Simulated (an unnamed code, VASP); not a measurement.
# InSe in two plane-wave programs

Aim: how closely do two programs agree when they are given the same cell, functional and k mesh? The cell is taken from a series of runs on this material, whose earlier steps may have relaxed, scaled, displaced or heated it; both programs get it as it stands.

Calculated with the unnamed code; plane waves, with VASP 6.6.1 beside it; PBE, r2SCAN and PBE, spin-orbit coupling.

### 1. The starting structure

The cell holds 4 atoms: 2 In and 2 Se. Cell: a = 4.085 Å, b = 4.085 Å, c = 33.900 Å, α = 90.0°, β = 90.0°, γ = 120.0°. Vacuum lies along c.

### 2. VASP: single point, PBE

A single point takes one fixed geometry, so differences don't come from the geometry; what else differs is listed under the comparison.

Lines of VASP's logs that name or quote its potential files are left out.

Input file INCAR:

```
SYSTEM = InSe
PREC = Accurate
ENCUT = 400
EDIFF = 1E-06
NELM = 120
ISMEAR = -1
SIGMA = 0.02
LREAL = .FALSE.
ALGO = Normal
GGA = PE
NBANDS = 25
LORBIT = 11
LWAVE = .FALSE.
LCHARG = .FALSE.
ISIF = 2
LDIPOL = .TRUE.
IDIPOL = 3
DIPOL = 0.5 0.5 0.5
LVHAR = .TRUE.
LASPH = .TRUE.
GGA_COMPAT = .FALSE.
EFERMI = MIDGAP
NELMDL = -8
KPAR = 2
```

Input file POSCAR:

```
InSe
1.0
    4.0850824946      0.0000000000      0.0000000000
   -2.0425412473      3.5377852169      0.0000000000
    0.0000000000      0.0000000000     33.9000000000
In Se
2 2
Direct
    0.3333333333      0.6666666667      0.5416640231
    0.3333333333      0.6666666667      0.4583359769
    0.6666666666      0.3333333334      0.5792476099
    0.6666666666      0.3333333334      0.4207523901
```

Input file KPOINTS:

```
Automatic mesh
0
Gamma
6 6 1
0 0 0
```

The projector-augmented-wave data sets are In_d and Se (PBE family, release 64).

Run with:

```bash
mpirun -np 2 vasp_std
```

Numbers of over 12 decimals in the logs are rounded to 6 here.

What it wrote:

```text
[banner, memory and clock lines left out]
running    2 mpi-ranks, on    1 nodes
 distrk:  each k-point on    1 cores,    2 groups
 distr:  one band on    1 cores,    1 groups

 POSCAR found type information on POSCAR InSe
 POSCAR found :  2 types and       4 ions
 LDA part: xc-table for (Slater+PW92), standard interpolation
 POSCAR, INCAR and KPOINTS ok, starting setup
 FFT: planning ... GRIDC
 FFT: planning ... GRID_SOFT
 FFT: planning ... GRID
 WAVECAR not read
 entering main loop
       N       E                     dE             d eps       ncg     rms          rms(c)
DAV:   1     0.265472597770E+03    0.26547E+03   -0.13375E+04   422   0.946E+02
DAV:   2     0.153424269106E+02   -0.25013E+03   -0.24655E+03   426   0.269E+02
DAV:   3    -0.137478270644E+02   -0.29090E+02   -0.28920E+02   459   0.112E+02
DAV:   4    -0.146557500312E+02   -0.90792E+00   -0.90626E+00   418   0.251E+01
DAV:   5    -0.146919841665E+02   -0.36234E-01   -0.36229E-01   555   0.427E+00
DAV:   6    -0.146925917472E+02   -0.60758E-03   -0.60758E-03   539   0.491E-01
DAV:   7    -0.146926000439E+02   -0.82966E-05   -0.82966E-05   515   0.547E-02
DAV:   8    -0.146926002871E+02   -0.24326E-06   -0.24320E-06   411   0.102E-02    0.610E+00
DAV:   9    -0.142233249031E+02    0.46928E+00   -0.11043E+00   457   0.160E+01    0.379E+00
DAV:  10    -0.142157592184E+02    0.75657E-02   -0.48913E-01   476   0.470E+00    0.889E-01
DAV:  11    -0.142107207257E+02    0.50385E-02   -0.46672E-02   528   0.249E+00    0.525E-01
DAV:  12    -0.142117360891E+02   -0.10154E-02   -0.75146E-03   393   0.463E-01    0.112E-01
DAV:  13    -0.142117721930E+02   -0.36104E-04   -0.39854E-04   539   0.186E-01    0.699E-02
DAV:  14    -0.142118735670E+02   -0.10137E-03   -0.25223E-04   401   0.103E-01    0.170E-02
[...]
DAV:  18    -0.142120754788E+02   -0.86070E-04   -0.70433E-06   324   0.114E-02    0.180E-03
DAV:  19    -0.142121099974E+02   -0.34519E-04   -0.24290E-06   325   0.587E-03    0.106E-03
DAV:  20    -0.142121268007E+02   -0.16803E-04   -0.50374E-07   312   0.273E-03    0.698E-04
DAV:  21    -0.142121354315E+02   -0.86308E-05   -0.17411E-07   295   0.224E-03    0.411E-04
DAV:  22    -0.142121407660E+02   -0.53345E-05   -0.10776E-07   287   0.193E-03    0.210E-04
DAV:  23    -0.142121425980E+02   -0.18320E-05   -0.57758E-08   297   0.941E-04    0.180E-04
DAV:  24    -0.142121442084E+02   -0.16104E-05   -0.37639E-08   271   0.913E-04    0.119E-04
DAV:  25    -0.142121446658E+02   -0.45741E-06   -0.60841E-09   267   0.569E-04
   1 F= -.14212145E+02 E0= -.14212145E+02  d E =-.244737E-15
```

OUTCAR, selected parts (step 2):

```text
ion  position               nearest neighbor table
   1  0.333  0.667  0.542-   3 2.68   3 2.68   3 2.68   2 2.82
   2  0.333  0.667  0.458-   4 2.68   4 2.68   4 2.68   1 2.82
   3  0.667  0.333  0.579-   1 2.68   1 2.68   1 2.68
   4  0.667  0.333  0.421-   2 2.68   2 2.68   2 2.68

  LATTYP: Found a hexagonal cell.
 ALAT       =     4.0850824946
 C/A-ratio  =     8.2984860269

 Subroutine GETGRP returns: Found 12 space group operations
 (whereof 12 operations were pure point group operations)

The static configuration has the point symmetry D_3h.

 Found      7 irreducible k-points:

   k-points           NKPTS =      7   k-points in BZ     NKDIM =      7   number of bands    NBANDS=     25

   dimension x,y,z NGX =    28 NGY =   28 NGZ =  224
   dimension x,y,z NGXF=    56 NGYF=   56 NGZF=  448

   ENCUT  =  400.0 eV  29.40 Ry    5.42 a.u.   6.66  6.66 55.28*2*pi/ulx,y,z

   NELECT =      38.0000    total number of electrons

 k-points in reciprocal lattice and weights: Automatic mesh
   0.00000000  0.00000000  0.00000000       0.028
   0.16666667 -0.00000000  0.00000000       0.167
   0.33333333  0.00000000  0.00000000       0.167
   0.50000000  0.00000000  0.00000000       0.083
   0.16666667  0.16666667  0.00000000       0.167
   0.33333333  0.16666667  0.00000000       0.333
   0.33333333  0.33333333  0.00000000       0.056

 dipolmoment           0.000000      0.000000     -0.000000 electrons x Angstroem

 average (electrostatic) potential at core
       1-104.2604       2-104.2604       3 -61.1213       4 -61.1213

 E-fermi :  -3.0080

 k-point     1 :       0.0000    0.0000    0.0000
  band No.  band energies     occupation
    ...
     15      -4.2983      2.00000
     16      -4.2983      2.00000
     17      -4.2259      2.00000
     18      -4.2259      2.00000
     19      -3.7698      2.00000
     20      -2.3138      0.00000
     21      -1.0960      0.00000
     22       1.1679      0.00000
     23       1.1679      0.00000
     24       1.8423      0.00000
    ...

 k-point     2 :       0.1667   -0.0000    0.0000
  band No.  band energies     occupation
    ...
     15      -5.4099      2.00000
     16      -5.1616      2.00000
     17      -4.5889      2.00000
     18      -4.4841      2.00000
     19      -3.7021      2.00000
     20      -1.3994      0.00000
     21      -0.3893      0.00000
     22       0.4980      0.00000
     23       1.3868      0.00000
     24       1.4628      0.00000
    ...

 k-point     3 :       0.3333    0.0000    0.0000
  band No.  band energies     occupation
    ...
     15      -6.2883      2.00000
     16      -5.3899      2.00000
     17      -5.0772      2.00000
     18      -4.9252      2.00000
     19      -4.0594      2.00000
     20      -1.2596      0.00000
     21      -1.2563      0.00000
     22       0.7562      0.00000
     23       0.9874      0.00000
     24       1.4951      0.00000
    ...

  Total        0.0046406      0.0046406     -0.0053306      0.0000000     -0.0000000      0.0000000
  in kB        0.0151758      0.0151758     -0.0174323      0.0000000     -0.0000000      0.0000000
  external PRESSURE =       0.0043064 kB  Pullay stress =       0.0000000 kB

  energy-cutoff  :      400.00
  volume of cell :      489.93
      direct lattice vectors                 reciprocal lattice vectors
     4.085082495  0.000000000  0.000000000     0.244793098  0.141331361  0.000000000
    -2.042541247  3.537785217  0.000000000     0.000000000  0.282662722  0.000000000
     0.000000000  0.000000000 33.900000000     0.000000000  0.000000000  0.029498525

 POSITION                                       TOTAL-FORCE (eV/Angst)
 -----------------------------------------------------------------------------------
     -0.00000      2.35852     18.36241         0.000000      0.000000     -0.013047
     -0.00000      2.35852     15.53759         0.000000     -0.000000      0.013047
      2.04254      1.17926     19.63649        -0.000000     -0.000000      0.014916
      2.04254      1.17926     14.26351        -0.000000     -0.000000     -0.014916
 -----------------------------------------------------------------------------------
    total drift:                               -0.000000      0.000000     -0.000000

  FREE ENERGIE OF THE ION-ELECTRON SYSTEM (eV)
  ---------------------------------------------------
  free  energy   TOTEN  =       -14.2121446658 eV

  energy  without entropy=      -14.2121446658  energy(sigma->0) =      -14.21214467

 vacuum level on the upper side and lower side of the slab         2.232         2.232

 total charge
# of ion       s       p       d       tot
------------------------------------------
    1        0.859   0.633   9.879  11.371
    2        0.859   0.633   9.879  11.371
    3        1.470   2.325   0.019   3.815
    4        1.470   2.325   0.019   3.815
--------------------------------------------------
tot          4.658   5.916  19.798  30.372

[... 3 further parts left out ...]
```

### 3. The unnamed code: single point, PBE

The unnamed code runs on its PAW soft_1 files.

The same cell, functional, mesh and smearing now go to the unnamed code, which takes its cutoff from its data sets.

Input file input.yaml:

```yaml
crystal:
  lattice:
    - [4.0850824946, 0.0, 0.0]
    - [-2.0425412473, 3.5377852169, 0.0]
    - [0.0, 0.0, 33.9]
  atoms:
    - { symbol: In, position: [0.3333333333, 0.6666666667, 0.5416640231] }
    - { symbol: In, position: [0.3333333333, 0.6666666667, 0.4583359769] }
    - { symbol: Se, position: [0.6666666667, 0.3333333333, 0.5792476099] }
    - { symbol: Se, position: [0.6666666667, 0.3333333333, 0.4207523901] }
  periodic: [true, true, false]
kpoints:
  mp_grid: { grid: [6, 6, 1] }
  band_path:
    path:
      - [0, 0, 0]
      - [0.5, 0, 0]
      - [0.3333333333333, 0.3333333333333, 0]
      - [0, 0, 0]
    npoints: 10
hamiltonian:
  xc: pbe
  pseudopotentials: { kind: paw, paw: { folder: soft_1 } }
scf:
  occupations: { method: fermi_dirac, width: 0.02 }
  n_extra_bands: 5
output:
  eigenvalues: true
  forces: true
  stress: true
  write_density: true
  write_potential: true
  elf: true
  volumetric_format: npy
```

Run with:

```bash
dft run input.yaml --threads 2 --pin off --max-ram 73728MiB --backend cuda --events-out ev --progress --plain --runs-dir out --devices 1 --max-vram 13GiB
```

What it wrote:

```text
scf.n_extra_bands = 5 over 29 filled bands (N_el = 58.0): the run solves 34 bands
GPUs: using 1 of 1 available (devices: 1).
Engine: dft, x86_64-unknown-linux-gnu
Pseudopotentials: kind: paw
Pseudopotential: In, paw, valence charge 13, recommended cutoff 420 eV (normal), soft_1/In.paw
Pseudopotential: Se, paw, valence charge 16, recommended cutoff 420 eV (normal), soft_1/Se.paw
Functional definition: PBE
  parameter kappa = 0.804
  parameter beta = 0.066725
  exchange = pbe_x(kappa = kappa, mu = beta*pi^2/3)
  correlation = pbe_c(beta = beta)
device memory: the entry about to start is reckoned to put 4.2 GiB on a device that reports 67.5 GiB free (of which the cap on the GPU budget leaves the run 13.0 GiB)
GPU FFT provider: cuFFT
GPU libraries: cuBLAS 13.8.2, cuFFT 12.4.0, cuSOLVER 12.3.4
Crystal: 4 atoms, lattice volume = 489.928 Å³
Basis set: ecut = 420 eV, 9533 PW (Γ), exchange–correlation on 60×60×480 points (8 copies of the dense FFT grid, shifted against one another)
Bands: 34, of which v1, the nominal top of the filled ones, is band 29 counted from 1 (28 counted from 0)
Symmetry: 12 space group operations
Space group: P-6m2 (ITA 187), of the structure as read, at distance tolerance 7.9e-5 Å
k-points: 7 of 36 (time reversal used)
Non-local potential: In, projectors of the file, l = 0: 2, l = 1: 2, l = 2: 2, l = 3: 1
Non-local potential: Se, projectors of the file, l = 0: 2, l = 1: 2, l = 2: 3, l = 3: 1
PAW form: soft (Blöchl's): semilocal exchange-correlation on the pseudo side does not see the compensation charge
PAW one-centre angular grid: In, 590 points (default); XC on 64 Gauss nodes
PAW one-centre angular grid: Se, 590 points (default); XC on 64 Gauss nodes
Initial density: superposition of atomic densities (neutral atoms: chi_scale 0, normalization atom)
Initial wavefunctions: pseudopotential atomic-orbital guess
GPU buffer pool allocated for 216000 grid points (all kernels)
GPU transforms: local potential and band sums: pruned to the plane-wave sphere, on 27×27×225
Functional: x = pbe(κ = 0.804, μ = 0.219515), c = pbe(β = 0.066725)
SCF iter   1: F=—  HF=-22136.565530 eV  |F-HF|=—  |Δ(HF+E_count)|=         —  Δρ=1.44e-2  dr2=2.02e0  ethr=3.10e-3  ⟨swp⟩=13.9  Hψ=1363  notcnv=0
preconditioner: auto → Resta (q_TF=auto, 1.912 Å⁻¹)  ε∞=1.6  [insulator: Δε(μ)=1.507 eV  Ē_g=13.069 eV  σ=0.020 eV  W_gap=1.00  n_scr=62 (ndim 8)  ℏωp=10.3 eV  f_vac=0.731  D(μ)=0.00/eV (n_scr^D=0)  ε∞_Penn≈1.6  vacuum switching on, ρ_ref=1.2e-2 e/Å³]
SCF iter   2: F=—  HF=-22136.184474 eV  |F-HF|=—  |Δ(HF+E_count)|=   3.81e-1  Δρ=7.47e-3  dr2=6.82e-1  ethr=3.10e-3  ⟨swp⟩=4.3  Hψ=481  notcnv=0  defer=7
SCF iter   3: F=—  HF=-22136.099729 eV  |F-HF|=—  |Δ(HF+E_count)|=   8.47e-2  Δρ=4.34e-3  dr2=1.33e-1  ethr=1.18e-3  ⟨swp⟩=3.9  Hψ=425  notcnv=0  defer=7
SCF iter   4: F=—  HF=-22136.092038 eV  |F-HF|=—  |Δ(HF+E_count)|=   7.69e-3  Δρ=1.88e-3  dr2=2.16e-2  ethr=2.30e-4  ⟨swp⟩=3.0  Hψ=367  notcnv=0  defer=7
SCF iter   5: F=—  HF=-22136.090783 eV  |F-HF|=—  |Δ(HF+E_count)|=   1.26e-3  Δρ=4.10e-4  dr2=8.21e-4  ethr=3.72e-5  ⟨swp⟩=3.0  Hψ=389  notcnv=0  defer=7
SCF iter   6: F=—  HF=-22136.091007 eV  |F-HF|=—  |Δ(HF+E_count)|=   2.25e-4  Δρ=9.55e-5  dr2=4.55e-5  ethr=1.42e-6  ⟨swp⟩=3.6  Hψ=549  notcnv=0  defer=7
SCF iter   7: F=—  HF=-22136.091203 eV  |F-HF|=—  |Δ(HF+E_count)|=   1.96e-4  Δρ=3.00e-5  dr2=3.23e-6  ethr=7.85e-8  ⟨swp⟩=3.3  Hψ=410  notcnv=0  defer=7
SCF iter   8: F=—  HF=-22136.091208 eV  |F-HF|=—  |Δ(HF+E_count)|=   4.91e-6  Δρ=6.59e-6  dr2=2.05e-7  ethr=5.58e-9  ⟨swp⟩=2.7  Hψ=473  notcnv=0  defer=7
SCF iter   9: F=-22136.091208 eV  HF=-22136.091208 eV  |F-HF|=2.46e-8  |Δ(HF+E_count)|=   3.88e-7  Δρ=2.64e-6  dr2=2.77e-8  ethr=1.72e-10  ⟨swp⟩=22.0  Hψ=2788  notcnv=0
SCF 1 converged in 9 iterations: F = -22136.091208 eV  dr2 = 2.77e-8
  greatest PAW one-centre occupation: 1.000 electrons in one spin orbital (limit 2), on the Se atom at site 3 (counted from 0), in its partial waves of l = 2
device memory: the entry about to start is reckoned to put 2.8 GiB on a device that reports 70.1 GiB free (of which the cap on the GPU budget leaves the run 13.0 GiB)
NSCF: frozen V_eff on 31 k-points
SCF converged after 9 iterations
Free energy (F): -22136.091208 eV
Harris-Foulkes:  -22136.091208 eV  (|F-HF|=2.46e-8)
Internal energy: -22136.091208 eV  (E = F + TS)
E sigma→0 (E₀):  -22136.091208 eV
Fermi energy:    -5.218404 eV
--- Per-component energies (eV) ---
  E_band       = -1634.409504
  E_kinetic    = 655.848094
  E_local      = -132205.055266  (includes V_loc(G=0)·N_el)
  E_nonlocal   = -54.303736
  E_hartree    = 65629.027595
  E_xc         = -454.583828
  E_vxc        = -357.409363  (∫ρ·V_xc dr)
  E_paw        = -12679.304487  (= ΣΔE_a)
  E_vpaw       = -931.560476  (= ΣTr[D̂ρ^β])
  E_aug_tail   = -0.000463  (compensation charges beyond the density's cutoff)
  E_ewald      = 56972.280883
  E_smearing   = -0.000000  (= −TS)
  E_closure    = 0.000000  (closes the sum)
  Σ components = -22136.091208   (vs F -22136.091208, Δ=0.00e0)
--- Forces (eV/Å), atoms counted from 1 ---
  atom   1  In     0.00000000     0.00000000    -0.00014144
  atom   2  In     0.00000000     0.00000000     0.00014144
  atom   3  Se     0.00000000     0.00000000     0.00007755
  atom   4  Se     0.00000000     0.00000000    -0.00007755
  max |Σ_I F_I| component: 1.85e-17 eV/Å
--- 2D stress c σ (N/m, compression-positive) ---
        0.005791       0.000000       0.000000
        0.000000       0.005791       0.000000
        0.000000       0.000000       0.000000
  P = ½ c Tr σ = 0.0058 N/m
--- Band table (eV; the first three rows and the last of 7) ---
  k-point 0: bands = [... 25 lower, -6.5272, -6.4547, -6.4547, -6.0022, -4.5362, -3.3182, -1.0597, -1.0597, ... 1 higher]
  k-point 1: bands = [... 25 lower, -7.3895, -6.8174, -6.7127, -5.9365, -3.6258, -2.6144, -1.7300, -0.8431, ... 1 higher]
  k-point 2: bands = [... 25 lower, -7.6216, -7.3053, -7.1534, -6.2952, -3.4872, -3.4838, -1.4713, -1.2384, ... 1 higher]
  k-point 6: bands = [... 25 lower, -8.6750, -7.6549, -7.2108, -7.0087, -3.3396, -2.9848, -1.9243, -0.8828, ... 1 higher]
```

The job ended after 14 s (1 × NVIDIA H100 80GB HBM3 (shared by up to 6 runs) with 2 threads of AMD EPYC 7R13 (Zen 3), shared host; peak memory 1.2 GiB).

### 4. Side by side

Known differences besides the potentials themselves: the unnamed code cuts the interaction across the vacuum, VASP repeats the sheet with a dipole correction (LDIPOL); the data sets hold 58 valence electrons in the unnamed code (on its PAW soft_1 files) and 38 in VASP; the cutoff is 420 eV in the unnamed code and 400 eV in VASP. Total energies have different zeros and are not compared.

Compared:

| quantity | unnamed code | VASP | difference |
| --- | --- | --- | --- |
| gap on the k mesh (eV) | 1.400 | 1.388 | +0.012 |

The largest component of a force difference here is 15 meV/Å. A gap on the mesh is an upper bound, since the band edges may lie between its points. Where the cell holds vacuum, a pressure given here is an average over it and none of the material.

### 5. VASP: single point, r2SCAN

With cell and atoms fixed, the geometry can't cause a difference; cores, projectors, grids and the points listed under the comparison can.

Input file INCAR:

```
SYSTEM = InSe
PREC = Accurate
ENCUT = 440
EDIFF = 1E-06
NELM = 300
ISMEAR = 0
SIGMA = 0.01
LREAL = .FALSE.
ALGO = Normal
METAGGA = R2SCAN
LASPH = .TRUE.
NBANDS = 25
LORBIT = 11
LWAVE = .FALSE.
LCHARG = .FALSE.
ISIF = 2
LDIPOL = .TRUE.
IDIPOL = 3
DIPOL = 0.5 0.5 0.5
LVHAR = .TRUE.
GGA_COMPAT = .FALSE.
EFERMI = MIDGAP
NELMDL = -8
LMIXTAU = .TRUE.
KPAR = 2
AMIX = 0.1
BMIX = 1E-04
```

POSCAR is that of step 2.

KPOINTS is that of step 2.

Run with:

```bash
mpirun -np 2 vasp_std
```

What it wrote:

```text
[banner, memory and clock lines left out]
running    2 mpi-ranks, on    1 nodes
[...]
|                                                                             |
|               ----> ADVICE to this user running VASP <----                  |
|                                                                             |
|     You enforced a specific xc type in the INCAR file but a different       |
|     [... a line on the potential file left out ...]
|     I HOPE YOU KNOW WHAT YOU ARE DOING!                                     |
|                                                                             |

 LDA part: xc-table for (None), standard interpolation
 POSCAR, INCAR and KPOINTS ok, starting setup
[...]
entering main loop
       N       E                     dE             d eps       ncg     rms          rms(c)
DAV:   1     0.222148377193E+03    0.22215E+03   -0.13911E+04   406   0.102E+03
DAV:   2    -0.507582876546E+02   -0.27291E+03   -0.26971E+03   430   0.281E+02
DAV:   3    -0.826754717538E+02   -0.31917E+02   -0.31720E+02   435   0.121E+02
DAV:   4    -0.837537472829E+02   -0.10783E+01   -0.10766E+01   425   0.278E+01
[...]
DAV:  26    -0.764064298167E+02    0.85379E-04   -0.14128E-04   471   0.787E-02    0.214E-01
DAV:  27    -0.764064041922E+02    0.25624E-04   -0.56393E-05   484   0.427E-02    0.148E-01
DAV:  28    -0.764064036274E+02    0.56476E-06   -0.51395E-06   342   0.149E-02
   1 F= -.76406404E+02 E0= -.76406404E+02  d E =0.000000E+00
```

Parts of OUTCAR (step 5):

```text
  Total       -1.1770695     -1.1770695     -0.8770333      0.0000000      0.0000000      0.0000000
  in kB       -3.8492906     -3.8492906     -2.8681026      0.0000000      0.0000000      0.0000000
  external PRESSURE =      -3.5222279 kB  Pullay stress =       0.0000000 kB

 POSITION                                       TOTAL-FORCE (eV/Angst)
 -----------------------------------------------------------------------------------
     -0.00000      2.35852     18.36241         0.000000     -0.000000      0.081106
     -0.00000      2.35852     15.53759        -0.000000     -0.000000     -0.081106
      2.04254      1.17926     19.63649        -0.000000      0.000000     -0.228165
      2.04254      1.17926     14.26351         0.000000      0.000000      0.228165
 -----------------------------------------------------------------------------------
    total drift:                               -0.000000      0.000001      0.000000

  FREE ENERGIE OF THE ION-ELECTRON SYSTEM (eV)
  ---------------------------------------------------
  free  energy   TOTEN  =       -76.4064036274 eV

  energy  without entropy=      -76.4064036274  energy(sigma->0) =      -76.40640363

[... 1 part as in an earlier step ...]

[... 2 further parts left out ...]
[key lines of the parts left out:]
E-fermi :  -3.0905
```

(Continued in part 2 of 2.)

[Lines on the potential files, build, host, timing and source positions are cut from VASP's logs without a mark.]

[Logs are printed without paths, hosts, clocks, repeated set-up lines and the standing remarks that a program may print on its own settings, such as how far it seeks lower states.]

[Hosts, paths, dates, database ids (printed as entryN), source tags and the programs' standing remarks are cut or masked in the printed files.]

[VASP runs that did not converge can be left out without a line of their own.]
